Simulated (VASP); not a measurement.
These are modified Becke-Johnson potential (mBJ), VASP's PBE PAW potentials (set 64) (plane waves; VASP 6.6.1) values and carry that method's errors.

VASP ran on this input.

File KPOINTS:
```
Automatic
0
gamma
4 4 4
0 0 0
```

### INCAR
```
SYSTEM = Al2Ga6N8
PREC = Accurate
ENCUT = 500
EDIFF = 1E-6
NELM = 200
ALGO = Normal
LREAL = Auto
LASPH = .TRUE.
ISMEAR = 0
SIGMA = 0.05
METAGGA = MBJ
LMIXTAU = .TRUE.
LMAXMIX = 4
LWAVE = .FALSE.
LCHARG = .FALSE.
ISIF = 0
```

**POSCAR**
```
Al2Ga6N8
1
    3.1959521468    -5.5326820253     0.0000000000
    3.1959521468     5.5326820253     0.0000000000
    0.0000000000     0.0000000000     5.1920267306
Ga N Al
6 8 2
Direct
  0.3336738040   0.1663251960   0.5020238309
  0.1663251960   0.3336738040   0.0020238309
  0.3354738718   0.6681040930   0.5023973954
  0.1645251282   0.8318949070   0.0023973954
  0.8318959070   0.1645261282   0.5023973954
  0.6681040930   0.3354738718   0.0023973954
  0.3336185631   0.1663804369   0.8808310160
  0.1663804369   0.3336185631   0.3808310160
  0.3416325060   0.6712844249   0.8834494436
  0.1583664940   0.8287145751   0.3834494436
  0.8287155751   0.1583674940   0.8834494436
  0.6712844249   0.3416325060   0.3834494436
  0.8291319776   0.6708680224   0.8712746209
  0.6708680224   0.8291309776   0.3712746209
  0.8324091225   0.6675908775   0.5021768543
  0.6675908775   0.8324081225   0.0021768543
```

POTCAR, in this order: Ga_d N Al (PBE.64 set). Program: vasp_std. Read from the step before: WAVECAR.

The resulting files:

OUTCAR:
```
 ion  position               nearest neighbor table
   1  0.334  0.166  0.502-   8 1.96   7 1.97  10 1.97  12 1.97
   2  0.166  0.334  0.002-   7 1.96   8 1.97  11 1.97   9 1.97
   3  0.335  0.668  0.502-   8 1.96  10 1.97  14 1.98   9 1.98
   4  0.165  0.832  0.002-   7 1.96   9 1.97  13 1.98  10 1.98
   5  0.832  0.165  0.502-   8 1.96  12 1.97  14 1.98  11 1.98
   6  0.668  0.335  0.002-   7 1.96  11 1.97  13 1.98  12 1.98
   7  0.334  0.166  0.881-   2 1.96   6 1.96   4 1.96   1 1.97
   8  0.166  0.334  0.381-   1 1.96   5 1.96   3 1.96   2 1.97
   9  0.342  0.671  0.883-  16 1.91   2 1.97   4 1.97   3 1.98
  10  0.158  0.829  0.383-  15 1.91   1 1.97   3 1.97   4 1.98
  11  0.829  0.158  0.883-  16 1.91   2 1.97   6 1.97   5 1.98
  12  0.671  0.342  0.383-  15 1.91   1 1.97   5 1.97   6 1.98
  13  0.829  0.671  0.871-  16 1.91  15 1.92   4 1.98   6 1.98
  14  0.671  0.829  0.371-  15 1.91  16 1.92   3 1.98   5 1.98
  15  0.832  0.668  0.502-  10 1.91  12 1.91  14 1.91  13 1.92  16 3.17  16 3.17
  16  0.668  0.832  0.002-   9 1.91  11 1.91  13 1.91  14 1.92  15 3.17  15 3.17
  LATTYP: Found a base centered orthorhombic cell.
 ALAT       =     6.3919042936
 B/A-ratio  =     1.7311529620
 C/A-ratio  =     0.8122816757
 Subroutine PRICEL returns:
 Original cell was already a primitive cell.
 Subroutine GETGRP returns: Found  4 space group operations
The static configuration has the point symmetry C_1 .
 The point group associated with its full space group is C_2v.
The dynamic configuration has the point symmetry C_1 .
 Subroutine INISYM returns: Found  4 space group operations
 Subroutine IBZKPT returns following result:
 Found     21 irreducible k-points:

 Following reciprocal coordinates:
            Coordinates               Weight
  0.000000  0.000000  0.000000      1.000000
  0.250000 -0.000000  0.000000      4.000000
  0.500000 -0.000000  0.000000      2.000000
  0.250000  0.250000  0.000000      2.000000
  0.500000  0.250000  0.000000      4.000000
 -0.250000  0.250000  0.000000      2.000000
  0.500000  0.500000  0.000000      1.000000
...
```

### OSZICAR
```
       N       E                     dE             d eps       ncg     rms          rms(c)
DAV:   1     0.671800416943E+03    0.67180E+03   -0.19715E+01  4496   0.383E+01    0.344E+00
DAV:   2     0.669403516925E+03   -0.23969E+01   -0.17661E+01  3684   0.351E+01    0.714E+00
DAV:   3     0.667513745719E+03   -0.18898E+01   -0.32628E+00  4254   0.816E+00    0.854E+00
DAV:   4     0.667992365195E+03    0.47862E+00   -0.91482E-02  4188   0.152E+00    0.814E+00
DAV:   5     0.676957490159E+03    0.89651E+01   -0.22958E+00  3486   0.594E+00    0.403E+00
DAV:   6     0.679589578347E+03    0.26321E+01   -0.23905E-01  3880   0.303E+00    0.322E+00
DAV:   7     0.680319321374E+03    0.72974E+00   -0.30487E-01  3200   0.258E+00    0.280E+00
DAV:   8     0.681144431117E+03    0.82511E+00   -0.28881E-02  4104   0.107E+00    0.230E+00
DAV:   9     0.682781490122E+03    0.16371E+01   -0.31432E-02  3552   0.107E+00    0.115E+00
DAV:  10     0.683254686433E+03    0.47320E+00   -0.99005E-03  4256   0.707E-01    0.847E-01
DAV:  11     0.683348453754E+03    0.93767E-01   -0.16415E-03  3616   0.307E-01    0.715E-01
DAV:  12     0.683690420363E+03    0.34197E+00   -0.38618E-03  4200   0.800E-01    0.371E-01
DAV:  13     0.684125316122E+03    0.43490E+00   -0.58947E-03  3854   0.554E-01    0.176E-01
DAV:  14     0.684066301751E+03   -0.59014E-01   -0.11601E-03  4600   0.189E-01    0.115E-01
DAV:  15     0.684060679161E+03   -0.56226E-02   -0.10404E-04  3388   0.862E-02    0.127E-01
DAV:  16     0.684144963074E+03    0.84284E-01   -0.81477E-05  3504   0.951E-02    0.128E-01
DAV:  17     0.684046063234E+03   -0.98900E-01   -0.16022E-04  4680   0.538E-01    0.115E-01
DAV:  18     0.684144668731E+03    0.98605E-01   -0.10988E-03  3756   0.266E-01    0.404E-02
DAV:  19     0.684137353480E+03   -0.73153E-02   -0.16158E-04  4424   0.175E-01    0.337E-02
DAV:  20     0.684132604647E+03   -0.47488E-02   -0.60768E-05  3440   0.445E-02    0.318E-02
DAV:  21     0.684118355347E+03   -0.14249E-01   -0.87636E-06  4264   0.975E-02    0.256E-02
DAV:  22     0.684073943846E+03   -0.44412E-01   -0.83469E-05  4828   0.329E-01    0.128E-02
DAV:  23     0.684085283670E+03    0.11340E-01   -0.22826E-05  3512   0.393E-02    0.116E-02
DAV:  24     0.684090527332E+03    0.52437E-02   -0.39281E-06  3420   0.148E-02    0.111E-02
DAV:  25     0.684088799587E+03   -0.17277E-02   -0.25339E-06  2604   0.365E-02    0.726E-03
DAV:  26     0.684085341452E+03   -0.34581E-02   -0.12523E-06  2192   0.535E-02    0.519E-03
DAV:  27     0.684075840008E+03   -0.95014E-02   -0.15134E-06  2126   0.642E-02    0.229E-03
DAV:  28     0.684077372754E+03    0.15327E-02   -0.13946E-06  1806   0.120E-02    0.117E-03
DAV:  29     0.684076802460E+03   -0.57029E-03   -0.74984E-07  1732   0.603E-03    0.822E-04
DAV:  30     0.684076854480E+03    0.52020E-04   -0.70943E-08  1696   0.413E-03    0.105E-03
DAV:  31     0.684076917309E+03    0.62829E-04   -0.70536E-08  1680   0.241E-03    0.113E-03
DAV:  32     0.684075967430E+03   -0.94988E-03   -0.45019E-08  1672   0.826E-03    0.489E-04
DAV:  33     0.684076088312E+03    0.12088E-03   -0.36044E-08  1656   0.318E-03    0.508E-04
DAV:  34     0.684076099303E+03    0.10992E-04   -0.26385E-08  1656   0.119E-03    0.481E-04
DAV:  35     0.684075809624E+03   -0.28968E-03   -0.59615E-09  1656   0.651E-04    0.493E-04
DAV:  36     0.684075871911E+03    0.62286E-04   -0.49895E-09  1656   0.264E-03    0.396E-04
DAV:  37     0.684075741927E+03   -0.12998E-03   -0.13123E-08  1656   0.489E-03    0.229E-04
DAV:  38     0.684075791204E+03    0.49276E-04   -0.91957E-09  1656   0.987E-04    0.198E-04
DAV:  39     0.684075765364E+03   -0.25840E-04   -0.37222E-09  1656   0.495E-04    0.212E-04
DAV:  40     0.684075749585E+03   -0.15779E-04   -0.28385E-10  1656   0.396E-04    0.219E-04
DAV:  41     0.684075767357E+03    0.17772E-04   -0.34510E-10  1656   0.506E-04    0.215E-04
DAV:  42     0.684075765353E+03   -0.20035E-05   -0.14603E-10  1650   0.446E-04    0.202E-04
DAV:  43     0.684075722910E+03   -0.42444E-04   -0.36817E-09  1650   0.357E-03    0.167E-04
DAV:  44     0.684075663850E+03   -0.59059E-04   -0.16359E-09  1638   0.118E-03    0.195E-04
DAV:  45     0.684075664100E+03    0.24967E-06   -0.17473E-09  1638   0.261E-04
   1 F= 0.68407566E+03 E0= 0.68407566E+03  d E =-.312510E-14
```

OUTCAR:
```
------------------------ aborting loop because EDIFF is reached ----------------------------------------
  volume of cell :      183.61
      direct lattice vectors                 reciprocal lattice vectors
     3.195952147 -5.532682025  0.000000000     0.156447899 -0.090372083  0.000000000
     3.195952147  5.532682025  0.000000000     0.156447899  0.090372083  0.000000000
     0.000000000  0.000000000  5.192026731     0.000000000  0.000000000  0.192603015
 POSITION                                       TOTAL-FORCE (eV/Angst)
 -----------------------------------------------------------------------------------
      1.59797     -0.92589      2.60652         0.000000      0.478332      0.398081
      1.59797      0.92589      0.01051         0.000000     -0.478332      0.398081
      3.20739      1.84034      2.60846        -0.496751     -0.171586      0.044822
      3.18451      3.69234      0.01245         0.496751      0.171586      0.044822
      3.18452     -3.69234      2.60846         0.496751     -0.171586      0.044822
      3.20739     -1.84034      0.01245        -0.496751      0.171586      0.044822
      1.59797     -0.92528      4.57330         0.000000     -0.025570     -0.058943
      1.59797      0.92528      1.97728        -0.000000      0.025570     -0.058943
      3.23723      1.82386      4.58689         0.575101     -0.316010      0.143153
      3.15466      3.70882      1.99088        -0.575101      0.316010      0.143153
      3.15467     -3.70882      4.58689        -0.575101     -0.316010      0.143153
      3.23723     -1.82386      1.99088         0.575101      0.316010      0.143153
      4.79393     -0.87562      4.52368         0.000000      0.615508     -0.549206
      4.79393      0.87562      1.92767         0.000000     -0.615508     -0.549206
      4.79393     -0.91189      2.60732         0.000000     -0.050608     -0.165883
      4.79393      0.91188      0.01130         0.000000      0.050608     -0.165883
 -----------------------------------------------------------------------------------
    total drift:                               -0.006631     -0.020235      1.782520
  FREE ENERGIE OF THE ION-ELECTRON SYSTEM (eV)
  ---------------------------------------------------
  free  energy   TOTEN  =       684.0756640999 eV

  energy  without entropy=      684.0756640999  energy(sigma->0) =      684.07566410

     CMBJ =    1.0000

     CMBJA=   -0.0120

     CMBJB=    1.0230

     CMBJE=    0.5000

    CMBJ =    1.3226
```
(Selected blocks of OUTCAR.)

**OUTCAR**
```
 val. band max:        5.5616459882   @ k =   0.0000   0.0000   0.0000

 cond. band min:       8.9507721018   @ k =   0.0000   0.0000   0.0000


 Fermi energy:         5.8149915594

 k-point     1 :       0.0000    0.0000    0.0000
  band No.  band energies     occupation
      1     -10.4086      2.00000
      2      -9.5843      2.00000
      3      -9.5684      2.00000
      4      -9.5100      2.00000
      5      -9.4119      2.00000
      6      -9.2481      2.00000
      7      -9.1452      2.00000
      8      -9.0224      2.00000
      9      -7.5098      2.00000
     10      -7.4897      2.00000
     11      -7.4862      2.00000
     12      -7.4658      2.00000
     13      -7.4204      2.00000
     14      -7.4133      2.00000
     15      -7.3909      2.00000
     16      -7.3888      2.00000
     17      -7.3419      2.00000
     18      -7.3366      2.00000
     19      -7.2943      2.00000
     20      -7.2886      2.00000
     21      -7.2835      2.00000
     22      -7.2414      2.00000
     23      -7.2392      2.00000
     24      -7.2067      2.00000
     25      -7.2028      2.00000
     26      -7.2015      2.00000
     27      -7.1818      2.00000
     28      -7.1739      2.00000
     29      -7.1161      2.00000
     30      -7.1108      2.00000
     31      -7.0982      2.00000
     32      -6.7894      2.00000
     33      -6.5981      2.00000
     34      -6.5976      2.00000
     35      -6.3861      2.00000
     36      -6.1813      2.00000
     37      -6.0421      2.00000
     38      -5.9896      2.00000
     39      -0.5687      2.00000
     40      -0.0759      2.00000
     41      -0.0189      2.00000
     42       0.0786      2.00000
     43       0.9104      2.00000
     44       1.0427      2.00000
     45       1.1547      2.00000
     46       1.9641      2.00000
     47       1.9833      2.00000
     48       2.0078      2.00000
     49       3.1766      2.00000
     50       3.1965      2.00000
     51       3.2362      2.00000
...
```

mBJ is a potential without an energy functional, so only the levels count.

The cell's shape comes from a PBE relaxation.
